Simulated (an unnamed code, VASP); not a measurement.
## Ga8As3P5: VASP beside the unnamed code

One calculation is typed for both programs; each brings its own data sets. How far apart do they land? The cell is taken from a series of runs on this material, whose earlier steps may have relaxed, scaled, displaced or heated it; both programs get it as it stands.

Main program and level: unnamed code; plane waves, with VASP 6.6.1 beside it; PBEsol.

## 1. The starting structure

Symmetry: R3m, No. 160, trigonal system. Conventional cell: a = 7.815 Å, b = 7.815 Å, c = 19.143 Å, α = 90.00°, β = 90.00°, γ = 120.00°. Nearest to As lie 4 Ga at 2.39 Å. Ga has 3 As at 2.39 Å and 1 P at 2.39 Å nearest. Nearest to Ga lie 2 P at 2.39 Å and 2 As at 2.39 Å. Ga has 3 P at 2.39 Å and 1 As at 2.39 Å nearest. Nearest to Ga lie 4 P at 2.39 Å. Nearest to P lie 4 Ga at 2.39 Å. Farther neighbours are not listed.

Structure file:

```cif
data_structure
_symmetry_space_group_name_H-M 'R3m:H'
_symmetry_Int_Tables_number 160
_cell_length_a 7.8151
_cell_length_b 7.8151
_cell_length_c 19.1431
_cell_angle_alpha 90.000
_cell_angle_beta 90.000
_cell_angle_gamma 120.000
_cell_volume 1012.54
loop_
_atom_site_label
_atom_site_type_symbol
_atom_site_symmetry_multiplicity
_atom_site_Wyckoff_symbol
_atom_site_fract_x
_atom_site_fract_y
_atom_site_fract_z
_atom_site_occupancy
As1 As 9 b 0.83333 0.16667 0.04167 1
Ga1 Ga 3 a 0.00000 0.00000 0.00000 1
Ga2 Ga 9 b 0.50000 0.50000 0.00000 1
Ga3 Ga 9 b 0.83333 0.66667 0.16667 1
Ga4 Ga 3 a 0.33333 0.66667 0.16667 1
P1 P 9 b 0.16667 0.33333 0.20833 1
P2 P 3 a 0.66667 0.33333 0.20833 1
P3 P 3 a 0.33333 0.66667 0.04167 1
```

## 2. The unnamed code: relaxation of cell and atoms, PBEsol, pair 1

The unnamed code runs on its PAW soft_1 files.

The relaxed volume is the usual yardstick between codes: in a stiff, nearly cubic crystal its relative difference is about their pressure difference at one cell divided by the bulk modulus.

input.yaml reads:

```yaml
crystal:
  lattice:
    - [0.0, 5.526125, 5.526125]
    - [5.526125, 0.0, 5.526125]
    - [5.526125, 5.526125, 0.0]
  atoms:
    - { symbol: As, position: [0.875, 0.375, 0.875] }
    - { symbol: As, position: [0.875, 0.875, 0.375] }
    - { symbol: As, position: [0.875, 0.875, 0.875] }
    - { symbol: Ga, position: [0.0, 0.0, 0.0] }
    - { symbol: Ga, position: [0.0, 0.0, 0.5] }
    - { symbol: Ga, position: [0.0, 0.5, 0.0] }
    - { symbol: Ga, position: [1.0, 0.5, 0.5] }
    - { symbol: Ga, position: [0.5, 0.0, 0.0] }
    - { symbol: Ga, position: [0.5, 1.0, 0.5] }
    - { symbol: Ga, position: [0.5, 0.5, 0.0] }
    - { symbol: Ga, position: [0.5, 0.5, 0.5] }
    - { symbol: P, position: [0.375, 0.375, 0.375] }
    - { symbol: P, position: [0.375, 0.375, 0.875] }
    - { symbol: P, position: [0.375, 0.875, 0.375] }
    - { symbol: P, position: [0.375, 0.875, 0.875] }
    - { symbol: P, position: [0.875, 0.375, 0.375] }
kpoints:
  mp_grid: { grid: [4, 4, 4] }
scf:
  occupations: { method: fermi_dirac, width: 0.02 }
hamiltonian:
  xc: pbesol
  pseudopotentials: { kind: paw, paw: { folder: soft_1 }, xc_functional: pbe }
basis:
  ecutwfc: 600
output:
  forces: true
  stress: true
  write_density: true
  write_potential: true
  elf: true
  volumetric_format: npy
relax:
  f_tol: 0.005
  max_steps: 70
  cell: { stress_tol: 0.02, p_target: 0 }
```

On the command line:

```
$ dft run input.yaml --threads 4 --pin off --max-ram 10240MiB --backend cpu --events-out ev --progress --plain --runs-dir out
```

Numbers of over 12 decimals in the logs are rounded to 6 here.

The log of the run:

```text
Engine: dft, aarch64-unknown-linux-gnu
Pseudopotentials: kind: paw
Pseudopotential: As, paw, valence charge 15, recommended cutoff 420 eV (normal), soft_1/As.paw
Pseudopotential: Ga, paw, valence charge 13, recommended cutoff 420 eV (normal), soft_1/Ga.paw
Pseudopotential: P, paw, valence charge 5, recommended cutoff 420 eV (normal), soft_1/P.paw
Functional definition: PBEsol
  exchange = pbesol_x
  correlation = pbesol_c
Crystal: 16 atoms, lattice volume = 337.514 Å³
Basis set: ecut = 600 eV, 11191 PW (Γ), exchange–correlation on 128×128×128 points (8 copies of the dense FFT grid, shifted against one another)
Bands: 105, of which v1, the nominal top of the filled ones, is band 87 counted from 1 (86 counted from 0)
Symmetry: 6 space group operations
Space group: R3m (ITA 160), of the structure as read, at distance tolerance 7.0e-5 Å
k-points: 13 of 64 (time reversal used)
Non-local potential: As, projectors of the file, l = 0: 2, l = 1: 2, l = 2: 3, l = 3: 1
Non-local potential: Ga, projectors of the file, l = 0: 2, l = 1: 2, l = 2: 3, l = 3: 1
Non-local potential: P, projectors of the file, l = 0: 2, l = 1: 2, l = 2: 1
PAW form: soft (Blöchl's): semilocal exchange-correlation on the pseudo side does not see the compensation charge
PAW frozen core: As, regenerated for the run's functional, and the local potential with it (the file was generated under x = pbe(κ = 0.804, μ = 0.219515), c = pbe(β = 0.066725))
PAW frozen core: Ga, regenerated for the run's functional, and the local potential with it (the file was generated under x = pbe(κ = 0.804, μ = 0.219515), c = pbe(β = 0.066725))
PAW frozen core: P, regenerated for the run's functional, and the local potential with it (the file was generated under x = pbe(κ = 0.804, μ = 0.219515), c = pbe(β = 0.066725))
PAW one-centre angular grid: As, 590 points (default); XC on 64 Gauss nodes
PAW one-centre angular grid: Ga, 590 points (default); XC on 64 Gauss nodes
PAW one-centre angular grid: P, 110 points (default); XC on 64 Gauss nodes
Initial density: superposition of atomic densities (chi_scale 0.1, normalization cell, long waves kept (reshape's long-wave potential 0.04 eV rms))
Initial wavefunctions: pseudopotential atomic-orbital guess
Functional: x = pbesol(κ = 0.804, μ = 0.123457), c = pbesol(β = 0.046)
SCF iter   1: F=—  HF=-48091.845772 eV  |F-HF|=—  |Δ(HF+E_count)|=         —  Δρ=4.51e-2  dr2=4.91e0  ethr=3.10e-3  ⟨swp⟩=6.9  Hψ=5420  notcnv=0  defer=6
preconditioner: auto → Resta (q_TF=auto, 2.443 Å⁻¹)  ε∞=4.0  [insulator: Δε(μ)=1.212 eV  Ē_g=14.046 eV  σ=0.020 eV  W_gap=1.00  n_scr=64 (ndim 8)  ℏωp=24.3 eV  f_vac=0.000  D(μ)=0.00/eV (n_scr^D=0)  ε∞_Penn≈4.0]
SCF iter   2: F=—  HF=-48090.963094 eV  |F-HF|=—  |Δ(HF+E_count)|=   8.83e-1  Δρ=2.51e-2  dr2=1.46e0  ethr=2.82e-3  ⟨swp⟩=2.0  Hψ=1664  notcnv=0  defer=143
SCF iter   3: F=—  HF=-48090.656163 eV  |F-HF|=—  |Δ(HF+E_count)|=   3.07e-1  Δρ=3.32e-3  dr2=5.37e-2  ethr=8.39e-4  ⟨swp⟩=3.0  Hψ=2183  notcnv=0  defer=143
SCF iter   4: F=—  HF=-48090.643677 eV  |F-HF|=—  |Δ(HF+E_count)|=   1.25e-2  Δρ=1.59e-3  dr2=1.21e-2  ethr=3.08e-5  ⟨swp⟩=3.2  Hψ=2537  notcnv=0  defer=143
SCF iter   5: F=—  HF=-48090.640623 eV  |F-HF|=—  |Δ(HF+E_count)|=   3.05e-3  Δρ=9.29e-4  dr2=2.63e-3  ethr=6.97e-6  ⟨swp⟩=2.0  Hψ=2249  notcnv=0  defer=143
SCF iter   6: F=—  HF=-48090.642743 eV  |F-HF|=—  |Δ(HF+E_count)|=   2.12e-3  Δρ=2.37e-4  dr2=2.62e-4  ethr=1.51e-6  ⟨swp⟩=2.0  Hψ=2444  notcnv=0  defer=143
SCF iter   7: F=—  HF=-48090.642612 eV  |F-HF|=—  |Δ(HF+E_count)|=   1.31e-4  Δρ=6.88e-5  dr2=1.08e-5  ethr=1.51e-7  ⟨swp⟩=2.0  Hψ=2353  notcnv=0  defer=143
SCF iter   8: F=—  HF=-48090.642725 eV  |F-HF|=—  |Δ(HF+E_count)|=   1.13e-4  Δρ=2.09e-5  dr2=1.01e-6  ethr=6.21e-9  ⟨swp⟩=2.0  Hψ=2301  notcnv=0  defer=143
SCF iter   9: F=—  HF=-48090.642728 eV  |F-HF|=—  |Δ(HF+E_count)|=   2.35e-6  Δρ=6.74e-6  dr2=1.45e-7  ethr=5.79e-10  ⟨swp⟩=2.0  Hψ=2158  notcnv=0  defer=143
SCF iter  10: F=-48090.642727 eV  HF=-48090.642727 eV  |F-HF|=6.66e-8  |Δ(HF+E_count)|=   4.68e-8  Δρ=3.47e-6  dr2=3.38e-8  ethr=5.75e-11  ⟨swp⟩=10.2  Hψ=9583  notcnv=0
SCF 1 converged in 10 iterations: F = -48090.642727 eV  dr2 = 3.38e-8
  Residual-converged pass: ⟨swp⟩=1.1  Hψ=1418  notcnv=0  max |occ|·‖R‖ = 7.0e-9 eV (tolerance 1.0e-8 eV)  dr2=3.38e-8  dr2_onsite=5.84e-8  max |Δocc| = 1.3e-26
  greatest PAW one-centre occupation: 0.999 electrons in one spin orbital (limit 2), on the As atom at site 1 (counted from 0), in its partial waves of l = 2
relax step   1: F+E_penalty+E_count = -48090.64272740 eV  Δ(F+E_penalty+E_count) = +0.000e0 eV  max|allowed force component| = 7.437e-1 eV/Å  Δτ_max = 0.0000 Å  P = -0.111 GPa  Ω = 337.514 Å³  (10 SCF iters, dr2 threshold 1.00e-7 eV, accepted)
Crystal: 16 atoms, lattice volume = 337.134 Å³
[...]
SCF 5 converged in 5 iterations: F = -48090.763444 eV  dr2 = 1.13e-11
relax step   5: F+E_penalty+E_count = -48090.76344385 eV  Δ(F+E_penalty+E_count) = +1.576e-5 eV  max|allowed force component| = 9.272e-4 eV/Å  Δτ_max = 0.0000 Å  P = -0.001 GPa  Ω = 336.470 Å³  stress off target by 4.42e-3 GPa  SCF on the basis re-selected at this cell (its energy is not comparable with the rows above)  (5 SCF iters)
basis re-selected at this cell: Δ(F+E_penalty+E_count) = +1.576e-5 eV, ΔP = -0.000 GPa vs the last step (what re-selecting the basis moved, of the pressure what is left beyond the Pulay correction that the steps carried, after the strain that the cell walked since its last selection, with what the two solves' SCF thresholds leave and, on support functions, any second-order correction that the steps lacked; it is no m [...]
SCF converged after 5 iterations
Free energy (F): -48090.763444 eV
Harris-Foulkes:  -48090.763444 eV  (|F-HF|=7.28e-12)
Internal energy: -48090.763444 eV  (E = F + TS)
E sigma→0 (E₀):  -48090.763444 eV
Fermi energy:    7.993961 eV
--- Per-component energies (eV) ---
  E_band       = -1270.091222
  E_kinetic    = 1532.599495
  E_local      = -20285.789827  (includes V_loc(G=0)·N_el)
  E_nonlocal   = -1746.071912
  E_hartree    = 11924.175298
  E_xc         = -1074.276137
  E_vxc        = -976.223450  (∫ρ·V_xc dr)
  E_paw        = -24250.218647  (= ΣΔE_a)
  E_vpaw       = -3642.955701  (= ΣTr[D̂ρ^β])
  E_aug_tail   = -0.000076  (compensation charges beyond the density's cutoff)
  E_ewald      = -14201.215242
  E_core_change = 10.033604  (= ΣΔE_core)
  E_smearing   = -0.000000  (= −TS)
  E_closure    = 0.000000  (closes the sum)
  Σ components = -48090.763444   (vs F -48090.763444, Δ=0.00e0)
--- Forces (eV/Å), atoms counted from 1 ---
  atom   1  As     0.00079987    -0.00079987    -0.00066089
  atom   2  As     0.00079987    -0.00066089    -0.00079987
  atom   3  As     0.00066089    -0.00079987    -0.00079987
  atom   4  Ga    -0.00092720     0.00092720     0.00092720
  atom   5  Ga     0.00021359    -0.00021359     0.00012760
  atom   6  Ga     0.00021359     0.00012760    -0.00021359
  atom   7  Ga    -0.00012760    -0.00021359    -0.00021359
  atom   8  Ga    -0.00091972     0.00068021     0.00068021
  atom   9  Ga    -0.00068021     0.00091972     0.00068021
  atom  10  Ga    -0.00068021     0.00068021     0.00091972
  atom  11  Ga     0.00037860    -0.00037860    -0.00037860
  atom  12  P      0.00024882     0.00016761     0.00016761
  atom  13  P     -0.00016761    -0.00024882     0.00016761
  atom  14  P     -0.00016761     0.00016761    -0.00024882
  atom  15  P      0.00041673    -0.00041673    -0.00041673
  atom  16  P     -0.00006189     0.00006189     0.00006189
  max |Σ_I F_I| component: 7.55e-8 eV/Å
--- Stress (GPa, compression-positive) ---
       -0.000510      -0.002463      -0.002463
       -0.002463      -0.000510       0.002463
       -0.002463       0.002463      -0.000510
  P = ⅓ Tr σ = -0.0005 GPa (-0.005 kbar)
--- Band table (eV; the first three rows and the last of 13) ---
  k-point 0: bands = [... 83 lower, 6.3209, 7.3650, 7.4292, 7.4292, 8.5447, 8.6590, 8.6661, 8.6661, ... 14 higher]
  k-point 1: bands = [... 83 lower, 6.3567, 6.3704, 7.1341, 7.1852, 8.7966, 9.0248, 9.0252, 9.1038, ... 14 higher]
  k-point 2: bands = [... 83 lower, 6.6228, 6.6246, 6.7518, 6.8145, 9.0962, 9.2110, 9.4910, 9.5462, ... 14 higher]
  k-point 12: bands = [... 83 lower, 6.4511, 6.4511, 6.9333, 6.9333, 9.0013, 9.3436, 9.4402, 9.4402, ... 14 higher]
--- Relaxed structure (4 steps of the walk, 4 accepted, 1 SCFs on fresh bases) ---
  F+E_penalty+E_count = -48090.76344385 eV   max|allowed force component| = 9.272e-4 eV/Å   (the final SCF, on the basis selected at the relaxed cell)
  cell:  # Å, volume = 336.4702 Å³
    - [-0.000965879, 5.520904, 5.520904]
    - [5.519938, 1.1384122811097797e-18, 5.519938]
    - [5.519938, 5.519938, 1.3010426069826053e-18]
  atoms:
    - { symbol: As, position: [0.874595, 0.375475, 0.874965] }
    - { symbol: As, position: [0.874595, 0.874965, 0.375475] }
    - { symbol: As, position: [0.874595, 0.874965, 0.874965] }
    - { symbol: Ga, position: [0.00736258, -0.00245419, -0.00245419] }
    - { symbol: Ga, position: [0.00520034, 0.00465699, 0.495071] }
    - { symbol: Ga, position: [0.00520034, 0.495071, 0.00465699] }
    - { symbol: Ga, position: [1.005200, 0.495071, 0.495071] }
    - { symbol: Ga, position: [0.492670, 0.00265593, 0.00265593] }
    - { symbol: Ga, position: [0.492670, 1.002656, 0.502018] }
    - { symbol: Ga, position: [0.492670, 0.502018, 0.00265593] }
    - { symbol: Ga, position: [0.499460, 0.500180, 0.500180] }
    - { symbol: P, position: [0.375177, 0.374962, 0.374962] }
    - { symbol: P, position: [0.375177, 0.374962, 0.874898] }
    - { symbol: P, position: [0.375177, 0.874898, 0.374962] }
    - { symbol: P, position: [0.375535, 0.874822, 0.874822] }
    - { symbol: P, position: [0.874714, 0.375095, 0.375095] }
```

Together with a second run for the bands and any earlier pass of the relaxation (not shown), it took 3.2 min on 4 threads of Arm Neoverse V1, shared host.

The column dr2 measures how far the density is from self-consistency, as an energy; F and HF (Harris–Foulkes) agree once it is small.

(Continued in part 2 of 3.)

[Lines on the potential files, build, host, timing and source positions are cut from VASP's logs without a mark.]

[Logs are printed without paths, hosts, clocks, repeated set-up lines and the standing remarks that a program may print on its own settings, such as how far it seeks lower states.]

[Hosts, paths, dates, database ids (printed as entryN), source tags and the programs' standing remarks are cut or masked in the printed files.]

[VASP runs that did not converge can be left out without a line of their own.]
